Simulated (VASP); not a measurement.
# Ta2NO (a cell with a defect) in VASP: relaxation of cell and atoms with LDA

Aim: the relaxation of cell and atoms of Ta2NO (a cell with a defect) with LDA.

All numbers are computed with VASP 6.6.1; they aren't measurements. Logs are shortened: lines on timing, memory, paths and dates and some standing lists are left out, and cuts for length are marked.

## Step 1: The structure

The cell holds a defect, 8 atoms: a = 4.400 Å, b = 4.400 Å, c = 4.400 Å, α = 90.00°, β = 90.00°, γ = 90.00°.

The cell was built by a generator and needn't be a form met in nature.

## Step 2: Relaxation of cell and atoms, LDA

Contents of INCAR:

```
SYSTEM = Ta2NO
ALGO = Normal
EDIFF = 1E-7
EDIFFG = -0.005
ENCUT = 600
GGA = CA
IBRION = 2
ISIF = 3
ISMEAR = 1
KPAR = 4
LASPH = .TRUE.
LCHARG = .FALSE.
LREAL = .FALSE.
LWAVE = .FALSE.
NELM = 60
NSW = 40
PREC = Accurate
SIGMA = 0.2
```

Contents of KPOINTS:

```
k-points
0
G
  10 10 10
  0 0 0
```

Contents of POSCAR:

```
Ta2NO
1.0
    4.4000000000      0.0000000000      0.0000000000
    0.0000000000      4.4000000000      0.0000000000
    0.0000000000      0.0000000000      4.4000000000
Ta N O
4 2 2
Direct
    0.0000000000      0.0000000000      0.0000000000
    0.0000000000      0.5000000000      0.5000000000
    0.5000000000      0.0000000000      0.5000000000
    0.5000000000      0.5000000000      0.0000000000
    0.0000000000      0.5000000000      0.0000000000
    0.0000000000      0.0000000000      0.5000000000
    0.5000000000      0.5000000000      0.5000000000
    0.5000000000      0.0000000000      0.0000000000
```

Potentials or basis: VASP PAW LDA potentials, release 64 (Ta_pv, N, O).

Command:

```bash
cat potpaw_LDA.64/Ta_pv/POTCAR potpaw_LDA.64/N/POTCAR potpaw_LDA.64/O/POTCAR > POTCAR
mpirun -np 4 vasp_std > vasp.out
```

OUTCAR:

```text
SYSTEM = Ta2NO
   EDIFF = 1E-7
   EDIFFG = -0.005
   ENCUT = 600
   GGA = CA
   IBRION = 2
   ISIF = 3
   ISMEAR = 1
   LASPH = .TRUE.
   LREAL = .FALSE.
   NELM = 60
   NSW = 40
   PREC = Accurate

 ion  position               nearest neighbor table
   1  0.000  0.000  0.000-   5 2.20   6 2.20   8 2.20   6 2.20   5 2.20   8 2.20   2 3.11   3 3.11
                             2 3.11   2 3.11   4 3.11   3 3.11   2 3.11   3 3.11   4 3.11   4 3.11
   2  0.000  0.500  0.500-   5 2.20   6 2.20   7 2.20   5 2.20   6 2.20   7 2.20   1 3.11   4 3.11
                             1 3.11   1 3.11   3 3.11   3 3.11   1 3.11   3 3.11   4 3.11   4 3.11
   3  0.500  0.000  0.500-   6 2.20   7 2.20   8 2.20   8 2.20   7 2.20   6 2.20   1 3.11   4 3.11
                             1 3.11   2 3.11   4 3.11   2 3.11   4 3.11   1 3.11   2 3.11   4 3.11
   4  0.500  0.500  0.000-   5 2.20   7 2.20   8 2.20   7 2.20   8 2.20   5 2.20   2 3.11   3 3.11
                             1 3.11   1 3.11   3 3.11   2 3.11   3 3.11   1 3.11   2 3.11   3 3.11
   5  0.000  0.500  0.000-   1 2.20   2 2.20   4 2.20   2 2.20   1 2.20   4 2.20
   6  0.000  0.000  0.500-   1 2.20   2 2.20   3 2.20   1 2.20   2 2.20   3 2.20
   7  0.500  0.500  0.500-   2 2.20   3 2.20   4 2.20   4 2.20   3 2.20   2 2.20
   8  0.500  0.000  0.000-   1 2.20   3 2.20   4 2.20   3 2.20   4 2.20   1 2.20

  LATTYP: Found a simple cubic cell.
 ALAT       =     4.4000000000

  Lattice vectors:

 A1 = (   4.4000000000,   0.0000000000,   0.0000000000)
 A2 = (   0.0000000000,   4.4000000000,   0.0000000000)
 A3 = (   0.0000000000,   0.0000000000,   4.4000000000)

Analysis of symmetry for initial positions (statically):
=====================================================================
 Subroutine PRICEL returns following result:

  LATTYP: Found a simple tetragonal cell.
 ALAT       =     3.1112698372
 C/A-ratio  =     1.4142135624

  Lattice vectors:

 A1 = (   0.0000000000,   2.2000000000,  -2.2000000000)
 A2 = (   0.0000000000,   2.2000000000,   2.2000000000)
 A3 = (   4.4000000000,   0.0000000000,   0.0000000000)

   2 primitive cells build up your supercell.

 Routine SETGRP: Setting up the symmetry group for a
 simple cubic supercell.

 Subroutine GETGRP returns: Found 16 space group operations
 (whereof 16 operations were pure point group operations)
 out of a pool of 48 trial point group operations.

The static configuration has the point symmetry D_4h.

Analysis of symmetry for dynamics (positions and initial velocities):
=====================================================================
 Subroutine PRICEL returns following result:

  LATTYP: Found a simple tetragonal cell.
 ALAT       =     3.1112698372
 C/A-ratio  =     1.4142135624

  Lattice vectors:

 A1 = (   0.0000000000,   2.2000000000,  -2.2000000000)
 A2 = (   0.0000000000,   2.2000000000,   2.2000000000)
 A3 = (   4.4000000000,   0.0000000000,   0.0000000000)

   2 primitive cells build up your supercell.

 Routine SETGRP: Setting up the symmetry group for a
 simple cubic supercell.

 Subroutine GETGRP returns: Found 16 space group operations
 (whereof 16 operations were pure point group operations)
 out of a pool of 48 trial point group operations.

The dynamic configuration has the point symmetry D_4h.

 Subroutine INISYM returns: Found 16 space group operations
 (whereof 16 operations are pure point group operations),
 and found     2 'primitive' translations

----------------------------------------------------------------------------------------

                                     Primitive cell

  volume of cell :      42.5920

  direct lattice vectors                    reciprocal lattice vectors
     0.000000000  2.200000000 -2.200000000     0.000000000  0.227272727 -0.227272727
     0.000000000  2.200000000  2.200000000     0.000000000  0.227272727  0.227272727
     4.400000000  0.000000000  0.000000000     0.227272727  0.000000000  0.000000000

  length of vectors
     3.111269837  3.111269837  4.400000000     0.321412173  0.321412173  0.227272727

  position of ions in fractional coordinates (direct lattice)
     0.000000000  0.000000000  0.000000000
     0.500000000  0.500000000  0.500000000
     0.500000000  0.500000000  0.000000000
     0.000000000  0.000000000  0.500000000

  ion indices of the primitive-cell ions
   primitive index   ion index
                 1           1
                 2           3
                 3           5
                 4           8

----------------------------------------------------------------------------------------

 KPOINTS: k-points

Automatic generation of k-mesh.
 Grid dimensions read from file:
 generate k-points for:   10   10   10

 Generating k-lattice:

  Cartesian coordinates                     Fractional coordinates (reciprocal lattice)
     0.022727273  0.000000000  0.000000000     0.100000000  0.000000000  0.000000000
     0.000000000  0.022727273  0.000000000     0.000000000  0.100000000  0.000000000
     0.000000000  0.000000000  0.022727273     0.000000000  0.000000000  0.100000000

  Length of vectors
     0.022727273  0.022727273  0.022727273

  Shift w.r.t. Gamma in fractional coordinates (k-lattice)
     0.000000000  0.000000000  0.000000000

 Subroutine IBZKPT returns following result:
 ===========================================

 Found    126 irreducible k-points:

 Following reciprocal coordinates:
            Coordinates               Weight
  0.000000  0.000000  0.000000      1.000000
  0.100000  0.000000  0.000000      2.000000
  0.000000  0.100000  0.000000      4.000000
  0.200000  0.000000  0.000000      2.000000
  0.000000  0.200000  0.000000      4.000000
  0.300000  0.000000  0.000000      2.000000
[... 16 lines left out ...]
  0.500000  0.100000  0.000000      4.000000
  0.000000  0.500000  0.100000      4.000000
 [... further k-points ...]
   k-points           NKPTS =    126   k-points in BZ     NKDIM =    126   number of bands    NBANDS=     39
   number of dos      NEDOS =    301   number of ions     NIONS =      8
   total plane-waves  NPLWV =  46656
   dimension x,y,z NGX =    36 NGY =   36 NGZ =   36
   dimension x,y,z NGXF=    72 NGYF=   72 NGZF=   72
   ions per type =               4   2   2
   NGX,Y,Z   is equivalent  to a cutoff of  13.60, 13.60, 13.60 a.u.
   NGXF,Y,Z  is equivalent  to a cutoff of  27.20, 27.20, 27.20 a.u.
 SYSTEM =  Ta2NO
   PREC   = accura    normal or accurate (medium, high low for compatibility)
   ISTART =      0    job   : 0-new  1-cont  2-samecut
   ICHARG =      2    charge: 1-file 2-atom 10-const
   ISPIN  =      1    spin polarized calculation?
   LNONCOLLINEAR =      F non collinear calculations
   LSORBIT =      F    spin-orbit coupling
   LASPH  =      T    aspherical Exc in radial PAW
   ENCUT  =  600.0 eV  44.10 Ry    6.64 a.u.   8.79  8.79  8.79*2*pi/ulx,y,z
   NELM   =     60;   NELMIN=  2; NELMDL= -5     # of ELM steps
   EDIFF  = 0.1E-06   stopping-criterion for ELM
   LREAL  =      F    real-space projection
   EDIFFG = -.5E-02   stopping-criterion for IOM
   NSW    =     40    number of steps for IOM
   IBRION =      2    ionic relax: 0-MD 1-quasi-New 2-CG
   NFREE  =      1    steps in history (QN), initial steepest desc. (CG)
   ISIF   =      3    stress and relaxation
   ISYM   =      2    0-nonsym 1-usesym 2-fastsym
   POTIM  = 0.5000    time-step for ionic-motion
   TEBEG  =    0.0;   TEEND  =   0.0 temperature during run
   PSTRESS=    0.0 pullay stress
   NELECT =      66.0000    total number of electrons
   NUPDOWN=      -1.0000    fix difference up-down
   EMIN   =  10.00;   EMAX   =-10.00  energy-range for DOS
   EFERMI =   0.00;   METHOD = LEGACY
   ISMEAR =     1;   SIGMA  =   0.20  broadening in eV -4-tet -1-fermi 0-gaus
   EFERMI_NEDOS =   21; number of points for ismear=-14 and -15
   IALGO  =     38    algorithm
   IMIX   =      4    mixing-type and parameters
     AMIX     =   0.40;   BMIX     =  1.00
     AMIX_MAG =   1.60;   BMIX_MAG =  1.00
  volume/ion in A,a.u.               =      10.65        71.86
  Fermi-wavevector in a.u.,A,eV,Ry     =   1.503616  2.841421 30.760863  2.260860
  Thomas-Fermi vector in A             =   2.614703
   LORBIT       =      0    0 simple, 1 ext, 2 COOP (PROOUT), +10 PAW based schemes
   GGA     = CA    functional components
   LHFCALC =     F    Hartree Fock is set to
   AEXX    =    0.0000 exact exchange contribution
   IVDW    =     0    specifies the selected vdW correction
   LEPSILON=     F    determine dielectric tensor
   LRPA    =     F    only Hartree local field effects (RPA)
 conjugate gradient relaxation of ions
 non-spin polarized calculation
 Methfessel and Paxton  Order N= 1 SIGMA  =   0.20
  energy-cutoff  :      600.00
  volume of cell :       85.18
 maximum number of plane-waves:      2897
 NGX is ok and might be reduce to    36
   NGX = 17   NGY = 17   NGZ = 17

--------------------------------------- Ionic step        1  -------------------------------------------

 number of electron      66.0000004 magnetization

 Free energy of the ion-electron system (eV)
  ---------------------------------------------------
  ext. energy  EPLUGINS =         0.00000000
  ---------------------------------------------------
  free energy    TOTEN  =       -89.70546177 eV

  energy without entropy =      -89.70595161  energy(sigma->0) =      -89.70562505

------------------------ aborting loop because EDIFF is reached ----------------------------------------

  FORCE on cell =-STRESS in cart. coord.  units (eV):
  Direction    XX          YY          ZZ          XY          YZ          ZX
  --------------------------------------------------------------------------------------
  -------------------------------------------------------------------------------------
  Total       -4.0898047     -1.9014609     -1.9014609      0.0000000      0.0000000      0.0000000
  in kB      -76.9228059    -35.7634948    -35.7634948      0.0000000      0.0000000      0.0000000
  external PRESSURE =     -49.4832652 kB  Pullay stress =       0.0000000 kB
[... 27 lines left out ...]
  energy  without entropy=      -89.7059516071  energy(sigma->0) =      -89.70562505

--------------------------------------- Ionic step        2  -------------------------------------------

 number of electron      65.9999990 magnetization

 E-fermi :  10.2082     XC(G=0): -13.9310

 val. band max:       10.2055688828   @ k =   0.3000   0.2000   0.5000
 cond. band min:      10.2094906284   @ k =   0.3000   0.2000   0.4000
 fundamental gap:      0.0039217455
 Fermi energy:        10.2081713292

 k-point     1 :       0.0000    0.0000    0.0000
  band No.  band energies     occupation
      1     -26.3773      2.00000
      2     -26.3570      2.00000
      3     -26.3570      2.00000
      4     -25.9527      2.00000
      5     -25.8374      2.00000
      6     -25.8374      2.00000
[... 997 lines left out ...]
     38      11.2224     -0.00000
     39      11.3016     -0.00000

 [... further k-points ...]

------------------------ aborting loop because EDIFF is reached ----------------------------------------

  FORCE on cell =-STRESS in cart. coord.  units (eV):
  Direction    XX          YY          ZZ          XY          YZ          ZX
  --------------------------------------------------------------------------------------
  -------------------------------------------------------------------------------------
  Total        6.6616095      5.3050239      5.3050239      0.0000000      0.0000000     -0.0000000
  in kB      131.4601528    104.6893027    104.6893027      0.0000000      0.0000000     -0.0000000
  external PRESSURE =     113.6129194 kB  Pullay stress =       0.0000000 kB
[... 237 lines left out ...]
  energy  without entropy=      -89.7362354105  energy(sigma->0) =      -89.73519329

--------------------------------------- Ionic step        8  -------------------------------------------

 number of electron      65.9999999 magnetization

 Free energy of the ion-electron system (eV)
  ---------------------------------------------------
  ext. energy  EPLUGINS =         0.00000000
  ---------------------------------------------------
  free energy    TOTEN  =       -89.73472956 eV

  energy without entropy =      -89.73633164  energy(sigma->0) =      -89.73526359

 E-fermi :   9.7869     XC(G=0): -13.7507

 val. band max:        9.7862697213   @ k =   0.5000   0.3000   0.1000
 cond. band min:       9.7878510341   @ k =   0.4000   0.1000   0.1000
 fundamental gap:      0.0015813128
 Fermi energy:         9.7869396705

 k-point     1 :       0.0000    0.0000    0.0000
  band No.  band energies     occupation
      1     -26.7278      2.00000
      2     -26.7071      2.00000
      3     -26.7071      2.00000
      4     -26.3599      2.00000
      5     -26.2438      2.00000
      6     -26.2438      2.00000
[... 997 lines left out ...]
     38      10.7471     -0.00000
     39      10.8603     -0.00000

 [... further k-points ...]

------------------------ aborting loop because EDIFF is reached ----------------------------------------

  FORCE on cell =-STRESS in cart. coord.  units (eV):
  Direction    XX          YY          ZZ          XY          YZ          ZX
  --------------------------------------------------------------------------------------
  -------------------------------------------------------------------------------------
  Total       -0.0107450     -0.0053815     -0.0053815      0.0000000     -0.0000000      0.0000000
  in kB       -0.2052381     -0.1027917     -0.1027917      0.0000000     -0.0000000      0.0000000
  external PRESSURE =      -0.1369405 kB  Pullay stress =       0.0000000 kB
[... 23 lines left out ...]
  FREE ENERGIE OF THE ION-ELECTRON SYSTEM (eV)
  ---------------------------------------------------
  free  energy   TOTEN  =       -89.7347295636 eV

  energy  without entropy=      -89.7363316423  energy(sigma->0) =      -89.73526359

 reached required accuracy - stopping structural energy minimisation
```

It took 6 min on 4 MPI ranks of AMD EPYC 9R45 (Zen 5), shared host; peak memory 0.48 GiB.

What came out:

```yaml
Free_energy: -89.7347 eV
Relaxed_volume: 10.49 Å³/atom
Relaxed_cell: a = 4.345 Å, b = 4.394 Å, c = 4.394 Å, α = 90.00°, β = 90.00°, γ = 90.00°
Space_group_after_relaxing_to_0.05_Å: P4/mmm (No. 123)
Energy_gained_by_relaxing: 3.7 meV/atom
Ionic_steps: 8
Pressure_after_relaxing: 0.0 GPa
Band_gap_on_the_k_mesh: none (metal or under the smearing width)
```

The path:
```csv
step,energy change (eV),largest force (eV/Å),pressure (GPa),volume (Å³)
1,0.0000,0.0000,-4.95,85.18
2,0.0643,0.0000,11.36,81.19
3,-0.0264,0.0000,0.36,83.75
4,-0.0264,0.0000,0.47,83.72
5,-0.0292,0.0000,0.14,83.85
6,-0.0292,0.0000,0.16,83.84
7,-0.0292,0.0000,-0.26,83.95
8,-0.0293,0.0000,-0.01,83.88
```

Final structure:
```yaml
crystal:
  lattice:
    - [4.34481, 0.00000, 0.00000]
    - [0.00000, 4.39384, 0.00000]
    - [0.00000, 0.00000, 4.39384]
  atoms:
    - { symbol: Ta, position: [0.00000, 0.00000, 0.00000] }
    - { symbol: Ta, position: [0.00000, 0.50000, 0.50000] }
    - { symbol: Ta, position: [0.50000, 0.00000, 0.50000] }
    - { symbol: Ta, position: [0.50000, 0.50000, 0.00000] }
    - { symbol: N, position: [0.00000, 0.50000, 0.00000] }
    - { symbol: N, position: [0.00000, 0.00000, 0.50000] }
    - { symbol: O, position: [0.50000, 0.50000, 0.50000] }
    - { symbol: O, position: [0.50000, 0.00000, 0.00000] }
```

Levels at points of the mesh, in eV from the Fermi level:
| k point | band 30 | band 31 | band 32 | band 33 | band 34 | band 35 | band 36 | band 37 |
| --- | --- | --- | --- | --- | --- | --- | --- | --- |
| (0.00, 0.00, 0.00) | -4.27 | -4.27 | -2.41 | -2.41 | -2.26 | -0.94 | -0.28 | -0.08 |
| (0.50, 0.00, 0.00) | -4.24 | -1.39 | -1.39 | -0.25 | -0.23 | -0.23 | 0.60 | 0.81 |
| (0.00, 0.50, 0.00) | -4.40 | -1.02 | -1.02 | -0.96 | -0.96 | 0.54 | 0.54 | 0.86 |
| (0.50, 0.50, 0.00) | -1.08 | 0.17 | 0.17 | 0.30 | 0.30 | 0.57 | 0.57 | 0.69 |
| (0.00, 0.50, 0.50) | -1.09 | 0.12 | 0.12 | 0.19 | 0.19 | 0.43 | 0.43 | 0.50 |
| (0.50, 0.50, 0.50) | 0.46 | 1.05 | 1.05 | 1.35 | 1.35 | 1.69 | 1.69 | 1.81 |

The run has no spin-orbit coupling, so splittings on Ta are missing.
